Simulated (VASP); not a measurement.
# CoGe (P4/mmm) in VASP: notebook

Aim: see how the results for CoGe move with the level of theory and the settings. Levels: PBEsol, r2SCAN. Tasks: single point, relaxation of cell and atoms.

All numbers are computed with VASP 6.6.1; they aren't measurements. Logs are shortened: lines on timing, memory, paths and dates and some standing lists are left out, and cuts for length are marked.

## Step 1: The cell of the first run

The structure is tetragonal, space group P4/mmm (No. 123). The conventional cell has a = 2.841 Å, b = 2.841 Å, c = 2.933 Å, α = 90.00°, β = 90.00°, γ = 90.00°. Co (site symmetry 4/mmm) has 8 Ge at 2.49 Å and 6 Co at 2.84 to 2.93 Å within 3.3 Å. Ge (site symmetry 4/mmm) has 8 Co at 2.49 Å and 6 Ge at 2.84 to 2.93 Å within 3.3 Å.

## Step 2: Single point, PBEsol

File INCAR:

```
ALGO = Normal
EDIFF = 1E-7
ENCUT = 520
GGA = PS
ISIF = 2
ISMEAR = 0
LASPH = T
LCHARG = F
LREAL = F
LWAVE = F
NBANDS = 18
NELM = 100
PREC = Accurate
SIGMA = 0.1
```

File KPOINTS:

```
k-points
0
Gamma
  8 8 6
```

File POSCAR:

```
CoGe
1.0
    2.8407669381      0.0000000000      0.0000000000
    0.0000000000      2.8407669381      0.0000000000
    0.0000000000      0.0000000000      2.9332168339
Co Ge
1 1
Direct
    0.0000000000      0.0000000000      0.0000000000
    0.5000000000      0.5000000000      0.5000000000
```

Potentials or basis: VASP PAW PBE potentials, release 64 (Co, Ge_d).

The run is started by

```console
> cat potpaw_PBE.64/Co/POTCAR potpaw_PBE.64/Ge_d/POTCAR > POTCAR
> mpirun -np 1 vasp_std > vasp.out
```

OUTCAR:

```text
EDIFF = 1E-7
   ENCUT = 520
   GGA = PS
   ISIF = 2
   ISMEAR = 0
   LASPH = T
   LREAL = F
   NELM = 100
   PREC = Accurate

 ion  position               nearest neighbor table
   1  0.000  0.000  0.000-   2 2.49   2 2.49   2 2.49   2 2.49   2 2.49   2 2.49   2 2.49   2 2.49

   2  0.500  0.500  0.500-   1 2.49   1 2.49   1 2.49   1 2.49   1 2.49   1 2.49   1 2.49   1 2.49

  LATTYP: Found a simple tetragonal cell.
 ALAT       =     2.8407669381
 C/A-ratio  =     1.0325439918

  Lattice vectors:

 A1 = (   2.8407669381,   0.0000000000,   0.0000000000)
 A2 = (   0.0000000000,   2.8407669381,   0.0000000000)
 A3 = (   0.0000000000,   0.0000000000,   2.9332168339)

Analysis of symmetry for initial positions (statically):
=====================================================================
 Subroutine PRICEL returns:
 Original cell was already a primitive cell.

 Routine SETGRP: Setting up the symmetry group for a
 simple tetragonal supercell.

 Subroutine GETGRP returns: Found 16 space group operations
 (whereof 16 operations were pure point group operations)
 out of a pool of 16 trial point group operations.

The static configuration has the point symmetry D_4h.

Analysis of symmetry for dynamics (positions and initial velocities):
=====================================================================
 Subroutine PRICEL returns:
 Original cell was already a primitive cell.

 Routine SETGRP: Setting up the symmetry group for a
 simple tetragonal supercell.

 Subroutine GETGRP returns: Found 16 space group operations
 (whereof 16 operations were pure point group operations)
 out of a pool of 16 trial point group operations.

The dynamic configuration has the point symmetry D_4h.

 Subroutine INISYM returns: Found 16 space group operations
 (whereof 16 operations are pure point group operations),
 and found     1 'primitive' translations

----------------------------------------------------------------------------------------

                                     Primitive cell

  volume of cell :      23.6709

  direct lattice vectors                    reciprocal lattice vectors
     2.840766938  0.000000000  0.000000000     0.352017614  0.000000000  0.000000000
     0.000000000  2.840766938  0.000000000     0.000000000  0.352017614  0.000000000
     0.000000000  0.000000000  2.933216834     0.000000000  0.000000000  0.340922631

  length of vectors
     2.840766938  2.840766938  2.933216834     0.352017614  0.352017614  0.340922631

  position of ions in fractional coordinates (direct lattice)
     0.000000000  0.000000000  0.000000000
     0.500000000  0.500000000  0.500000000

  ion indices of the primitive-cell ions
   primitive index   ion index
                 1           1
                 2           2

----------------------------------------------------------------------------------------

 KPOINTS: k-points

Automatic generation of k-mesh.
 Grid dimensions read from file:
 generate k-points for:    8    8    6

 Generating k-lattice:

  Cartesian coordinates                     Fractional coordinates (reciprocal lattice)
     0.044002202  0.000000000  0.000000000     0.125000000  0.000000000  0.000000000
     0.000000000  0.044002202  0.000000000     0.000000000  0.125000000  0.000000000
     0.000000000  0.000000000  0.056820438     0.000000000  0.000000000  0.166666667

  Length of vectors
     0.044002202  0.044002202  0.056820438

  Shift w.r.t. Gamma in fractional coordinates (k-lattice)
     0.000000000  0.000000000  0.000000000

 Subroutine IBZKPT returns following result:
 ===========================================

 Found     60 irreducible k-points:

 Following reciprocal coordinates:
            Coordinates               Weight
  0.000000  0.000000  0.000000      1.000000
  0.125000  0.000000  0.000000      4.000000
  0.250000  0.000000  0.000000      4.000000
  0.375000  0.000000  0.000000      4.000000
  0.500000  0.000000  0.000000      2.000000
  0.125000  0.125000  0.000000      4.000000
[... 16 lines left out ...]
  0.375000  0.125000  0.166667     16.000000
  0.500000  0.125000  0.166667      8.000000
 [... further k-points ...]
   k-points           NKPTS =     60   k-points in BZ     NKDIM =     60   number of bands    NBANDS=     18
   number of dos      NEDOS =    301   number of ions     NIONS =      2
   total plane-waves  NPLWV =  13824
   dimension x,y,z NGX =    24 NGY =   24 NGZ =   24
   dimension x,y,z NGXF=    48 NGYF=   48 NGZF=   48
   ions per type =               1   1
   NGX,Y,Z   is equivalent  to a cutoff of  14.05, 14.05, 13.60 a.u.
   NGXF,Y,Z  is equivalent  to a cutoff of  28.09, 28.09, 27.20 a.u.
 SYSTEM =  unknown system
   PREC   = accura    normal or accurate (medium, high low for compatibility)
   ISTART =      0    job   : 0-new  1-cont  2-samecut
   ICHARG =      2    charge: 1-file 2-atom 10-const
   ISPIN  =      1    spin polarized calculation?
   LNONCOLLINEAR =      F non collinear calculations
   LSORBIT =      F    spin-orbit coupling
   LASPH  =      T    aspherical Exc in radial PAW
   ENCUT  =  520.0 eV  38.22 Ry    6.18 a.u.   5.28  5.28  5.45*2*pi/ulx,y,z
   NELM   =    100;   NELMIN=  2; NELMDL= -5     # of ELM steps
   EDIFF  = 0.1E-06   stopping-criterion for ELM
   LREAL  =      F    real-space projection
   EDIFFG = 0.1E-05   stopping-criterion for IOM
   NSW    =      0    number of steps for IOM
   IBRION =     -1    ionic relax: 0-MD 1-quasi-New 2-CG
   NFREE  =      0    steps in history (QN), initial steepest desc. (CG)
   ISIF   =      2    stress and relaxation
   ISYM   =      2    0-nonsym 1-usesym 2-fastsym
   POTIM  = 0.5000    time-step for ionic-motion
   TEBEG  =    0.0;   TEEND  =   0.0 temperature during run
   PSTRESS=    0.0 pullay stress
   NELECT =      23.0000    total number of electrons
   NUPDOWN=      -1.0000    fix difference up-down
   EMIN   =  10.00;   EMAX   =-10.00  energy-range for DOS
   EFERMI =   0.00;   METHOD = LEGACY
   ISMEAR =     0;   SIGMA  =   0.10  broadening in eV -4-tet -1-fermi 0-gaus
   EFERMI_NEDOS =   21; number of points for ismear=-14 and -15
   IALGO  =     38    algorithm
   IMIX   =      4    mixing-type and parameters
     AMIX     =   0.40;   BMIX     =  1.00
     AMIX_MAG =   1.60;   BMIX_MAG =  1.00
  volume/ion in A,a.u.               =      11.84        79.87
  Fermi-wavevector in a.u.,A,eV,Ry     =   1.621483  3.064158 35.772521  2.629206
  Thomas-Fermi vector in A             =   2.715251
   LORBIT       =      0    0 simple, 1 ext, 2 COOP (PROOUT), +10 PAW based schemes
   GGA     = PS    functional components
   LHFCALC =     F    Hartree Fock is set to
   AEXX    =    0.0000 exact exchange contribution
   IVDW    =     0    specifies the selected vdW correction
   LEPSILON=     F    determine dielectric tensor
   LRPA    =     F    only Hartree local field effects (RPA)
 non-spin polarized calculation
 Gauss-broadening in eV      SIGMA  =   0.10
  energy-cutoff  :      520.00
  volume of cell :       23.67
 maximum number of plane-waves:       651
 NGX is ok and might be reduce to    24
   NGX = 11   NGY = 11   NGZ = 11

 number of electron      22.9999995 magnetization

 Free energy of the ion-electron system (eV)
  ---------------------------------------------------
  ext. energy  EPLUGINS =         0.00000000
  ---------------------------------------------------
  free energy    TOTEN  =       -12.87488201 eV

  energy without entropy =      -12.86263806  energy(sigma->0) =      -12.86876004

 E-fermi :  11.0333     XC(G=0): -13.5434

 val. band max:       10.9829926625   @ k =   0.5000   0.2500   0.1667
 cond. band min:      11.0602453608   @ k =   0.3750   0.1250   0.1667
 fundamental gap:      0.0772526983
 Fermi energy:        11.0332819937

 k-point     1 :       0.0000    0.0000    0.0000
  band No.  band energies     occupation
      1     -14.0389      2.00000
      2     -14.0091      2.00000
      3     -13.8804      2.00000
      4     -13.8804      2.00000
      5     -13.8804      2.00000
      6      -3.2453      2.00000
[... 10 lines left out ...]
     17      21.1351      0.00000
     18      32.4213      0.00000

 k-point     2 :       0.1250    0.0000    0.0000
  band No.  band energies     occupation
      1     -14.0256      2.00000
      2     -13.9991      2.00000
      3     -13.8873      2.00000
      4     -13.8871      2.00000
      5     -13.8793      2.00000
      6      -2.9535      2.00000
[... 10 lines left out ...]
     17      23.4478      0.00000
     18      29.9219      0.00000

 k-point     3 :       0.2500    0.0000    0.0000
  band No.  band energies     occupation
      1     -14.0131      2.00000
      2     -13.9556      2.00000
      3     -13.9040      2.00000
      4     -13.9033      2.00000
      5     -13.8768      2.00000
      6      -2.0917      2.00000
[... 10 lines left out ...]
     17      26.3573      0.00000
     18      27.3804      0.00000

 k-point     4 :       0.3750    0.0000    0.0000
  band No.  band energies     occupation
      1     -14.0069      2.00000
      2     -13.9206      2.00000
      3     -13.9195      2.00000
      4     -13.9060      2.00000
      5     -13.8742      2.00000
      6      -0.7391      2.00000
[... 375 lines left out ...]
      4     -13.9116      2.00000
      5     -13.8941      2.00000
      6      -1.3661      2.00000
[... 10 lines left out ...]
     17      24.3203      0.00000
     18      24.9217      0.00000

 k-point    23 :       0.3750    0.1250    0.1667
  band No.  band energies     occupation
      1     -13.9722      2.00000
      2     -13.9355      2.00000
      3     -13.9292      2.00000
      4     -13.8926      2.00000
      5     -13.8868      2.00000
      6      -0.0810      2.00000
[... 10 lines left out ...]
     17      24.6466      0.00000
     18      24.9407      0.00000

 k-point    24 :       0.5000    0.1250    0.1667
  band No.  band energies     occupation
      1     -13.9700      2.00000
      2     -13.9438      2.00000
      3     -13.9364      2.00000
      4     -13.8917      2.00000
      5     -13.8661      2.00000
      6       0.9383      2.00000
[... 10 lines left out ...]
     17      24.9899      0.00000
     18      25.1081      0.00000

 [... further k-points ...]

------------------------ aborting loop because EDIFF is reached ----------------------------------------

  FORCE on cell =-STRESS in cart. coord.  units (eV):
  Direction    XX          YY          ZZ          XY          YZ          ZX
  --------------------------------------------------------------------------------------
  -------------------------------------------------------------------------------------
  Total        0.0644217      0.0644217      0.0644812      0.0000000      0.0000000      0.0000000
  in kB        4.3604131      4.3604131      4.3644372      0.0000000      0.0000000      0.0000000
  external PRESSURE =       4.3617545 kB  Pullay stress =       0.0000000 kB

 VOLUME and BASIS-vectors are now :
 -----------------------------------------------------------------------------
  energy-cutoff  :      520.00
  volume of cell :       23.67
      direct lattice vectors                 reciprocal lattice vectors
     2.840766938  0.000000000  0.000000000     0.352017614  0.000000000  0.000000000
     0.000000000  2.840766938  0.000000000     0.000000000  0.352017614  0.000000000
     0.000000000  0.000000000  2.933216834     0.000000000  0.000000000  0.340922631

 POSITION                                       TOTAL-FORCE (eV/Angst)
 -----------------------------------------------------------------------------------
      0.00000      0.00000      0.00000         0.000000      0.000000      0.000000
      1.42038      1.42038      1.46661         0.000000      0.000000      0.000000
 -----------------------------------------------------------------------------------
    total drift:                                0.000000      0.000000     -0.000000

  FREE ENERGIE OF THE ION-ELECTRON SYSTEM (eV)
  ---------------------------------------------------
  free  energy   TOTEN  =       -12.8748820067 eV

  energy  without entropy=      -12.8626380647  energy(sigma->0) =      -12.86876004
```

Wall time 16 s (1 thread of Intel Xeon 6975P-C, shared host); peak memory 0.16 GiB.

What came out:

* Free energy: -12.8749 eV
* Pressure: 0.4 GPa
* Band gap on the k mesh: zero (an odd number of electrons rules out a gap without spin polarisation)

Caveat: the PAW data sets were made with another functional, which shifts forces and pressure a little; an odd number of electrons without spin polarisation forces a metal; a magnetic or distorted state may lie lower; the run has no spin polarisation.

## Step 3: Single point, PBEsol

File INCAR:

```
SYSTEM = CoGe
PREC = Accurate ; ENCUT = 520
EDIFF = 1E-7 ; ISMEAR = 0
SIGMA = 0.1 ; LREAL = .False.
LASPH = .True. ; NELM = 80
ALGO = Normal ; ISIF = 2
LWAVE = .False. ; LCHARG = .False.
GGA = PS ; NBANDS = 18
```

File KPOINTS:

```
regular mesh
0
Gamma
  14 14 14
  0 0 0
```

File POSCAR:

```
CoGe
1.0
    2.8616935883      0.0000000000      0.0000000000
    0.0000000000      2.8616935883      0.0000000000
    0.0000000000      0.0000000000      2.8919107470
Co Ge
1 1
Direct
    0.0000000000      0.0000000000      0.0000000000
    0.5000000000      0.5000000000      0.5000000000
```

Potentials or basis: VASP PAW PBE potentials, release 64 (Co, Ge_d).

The run is started by

```console
> cat potpaw_PBE.64/Co/POTCAR potpaw_PBE.64/Ge_d/POTCAR > POTCAR
> mpirun -np 1 vasp_std > vasp.out
```

Wall time 58 s (1 thread of Intel Xeon 6975P-C, shared host); peak memory 0.25 GiB.

Results (log left out):

* Free energy: -12.8703 eV
* Pressure: 0.2 GPa
* Band gap on the k mesh: zero (an odd number of electrons rules out a gap without spin polarisation)

Levels at points of the mesh, in eV from the Fermi level:
| k point | band 10 | band 11 | band 12 | band 13 | band 14 | band 15 |
| --- | --- | --- | --- | --- | --- | --- |
| (0.00, 0.00, 0.00) | -0.96 | -0.94 | 2.69 | 3.04 | 3.04 | 9.36 |
| (0.50, 0.00, 0.00) | -2.19 | -0.91 | -0.09 | 7.76 | 7.99 | 9.47 |
| (0.50, 0.50, 0.00) | -1.59 | -1.59 | -0.33 | 0.98 | 2.46 | 7.86 |
| (0.00, 0.00, 0.50) | -2.19 | -0.89 | -0.16 | 7.91 | 7.91 | 9.51 |
| (0.50, 0.00, 0.50) | -1.55 | -1.53 | -0.35 | 0.97 | 2.35 | 8.10 |
| (0.50, 0.50, 0.50) | -0.31 | -0.30 | 2.55 | 2.57 | 2.57 | 3.42 |

Caveat: the PAW data sets were made with another functional, which shifts forces and pressure a little; an odd number of electrons without spin polarisation forces a metal; a magnetic or distorted state may lie lower; the run has no spin polarisation. Spin polarisation is off, so any magnetic state and its effect on volume and gap are missing.

(Part 1 of 2 ends here.)

The gap in the log of VASP goes by the Fermi energy; the results here count the filled bands.